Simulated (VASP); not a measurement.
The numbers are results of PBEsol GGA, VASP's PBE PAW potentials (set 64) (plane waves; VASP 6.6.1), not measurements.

A VASP calculation is set up with these files.

KPOINTS:
```
k-points along high-symmetry lines
15
Line-mode
Reciprocal
  0.000000   0.000000   0.000000 ! GAMMA
 -0.500000  -0.500000   0.000000 ! X

 -0.500000  -0.500000   0.000000 ! X
 -0.375000  -0.375000   0.250000 ! U

 -0.375000   0.000000   0.375000 ! K
  0.000000   0.000000   0.000000 ! GAMMA

  0.000000   0.000000   0.000000 ! GAMMA
 -0.000000  -0.000000   0.500000 ! L

 -0.000000  -0.000000   0.500000 ! L
 -0.500000  -0.250000   0.250000 ! W

 -0.500000  -0.250000   0.250000 ! W
 -0.500000  -0.500000   0.000000 ! X
```

### POSCAR
```
TaAl
1
   -0.0000000000     2.9583139331     2.9583139331
    2.9583139331     0.0000000000     2.9583139331
    2.9583139331     2.9583139331     0.0000000000
Ta Al
1 1
Direct
  0.0000000000   0.0000000000   0.0000000000
  0.2500000000   0.2500000000   0.2500000000
```

**INCAR**
```
ALGO = Normal
EDIFF = 1E-7
ENCUT = 400
GGA = PS
ICHARG = 11
ISMEAR = 0
LASPH = .TRUE.
LCHARG = .FALSE.
LMAXMIX = 6
LORBIT = 11
LREAL = .FALSE.
LWAVE = .FALSE.
NELM = 100
PREC = Accurate
SIGMA = 0.05
SYSTEM = TaAl
```

POTCAR, in this order: Ta_pv Al (PBE.64 set). Program: vasp_std. Read from the step before: CHGCAR.

Output of the run:

**OSZICAR**
```
       N       E                     dE             d eps       ncg     rms          rms(c)
DAV:   1     0.454095109475E+02    0.45410E+02   -0.66889E+03  2180   0.902E+02
DAV:   2    -0.102734871104E+02   -0.55683E+02   -0.53341E+02  2342   0.198E+02
DAV:   3    -0.121958242255E+02   -0.19223E+01   -0.17801E+01  2666   0.318E+01
DAV:   4    -0.122411941739E+02   -0.45370E-01   -0.45101E-01  2290   0.444E+00
DAV:   5    -0.122423620462E+02   -0.11679E-02   -0.11669E-02  2663   0.661E-01
DAV:   6    -0.122423942806E+02   -0.32234E-04   -0.32233E-04  2581   0.993E-02
DAV:   7    -0.122423952986E+02   -0.10180E-05   -0.10176E-05  2666   0.149E-02
DAV:   8    -0.122423953364E+02   -0.37859E-07   -0.38170E-07  2013   0.266E-03
   1 F= -.12242395E+02 E0= -.12241269E+02  d E =-.225293E-02
```

**OUTCAR**
```
 val. band max:        2.8886031650   @ k =  -0.3929  -0.3929   0.0000

 cond. band min:       2.9074318214   @ k =  -0.3929  -0.3929   0.2143



 k-point     1 :       0.0000    0.0000    0.0000
  band No.  band energies     occupation
      1     -31.8914      2.00000
      2     -31.8914      2.00000
      3     -31.8914      2.00000
      4      -4.4068      2.00000
      5       1.5934      2.00000
      6       1.5934      2.00000
      7       1.5934      2.00000
      8       3.4428      0.00000
      9       3.4428      0.00000
     10       9.4663      0.00000
     11       9.9320      0.00000

 k-point     2 :      -0.0357   -0.0357    0.0000
  band No.  band energies     occupation
      1     -31.8917      2.00000
      2     -31.8916      2.00000
      3     -31.8916      2.00000
      4      -4.3830      2.00000
      5       1.5714      2.00000
      6       1.6044      2.00000
      7       1.6044      2.00000
      8       3.4186      0.00000
      9       3.4523      0.00000
     10       9.4920      0.00000
     11       9.8736      0.00000

 k-point     3 :      -0.0714   -0.0714    0.0000
  band No.  band energies     occupation
      1     -31.8927      2.00000
      2     -31.8919      2.00000
      3     -31.8919      2.00000
      4      -4.3119      2.00000
      5       1.5075      2.00000
      6       1.6374      2.00000
      7       1.6374      2.00000
      8       3.3479      0.00000
      9       3.4805      0.00000
     10       9.5264      0.00000
     11       9.6913      0.00000

 k-point     4 :      -0.1071   -0.1071    0.0000
  band No.  band energies     occupation
      1     -31.8942      2.00000
      2     -31.8925      2.00000
      3     -31.8925      2.00000
      4      -4.1944      2.00000
      5       1.4071      2.00000
      6       1.6926      2.00000
      7       1.6926      2.00000
      8       3.2358      0.00000
      9       3.5265      0.00000
     10       9.3861      0.00000
...
```

TaAl is a metal here, with partly filled bands: the "val. band max" and "cond. band min" in the output are only levels on either side of the Fermi level among the k-points of the path, not the edges of a gap. The density is held fixed in this step, so its total energy and stress have no physical meaning. Unless said otherwise, spin-orbit coupling is left out, though it shifts the bands of the heavy elements here.

The structure was generated: TaAl was put into the zinc blende type (F-43m), which need not be its known phase. It was relaxed first, which changed the volume by -32 %.
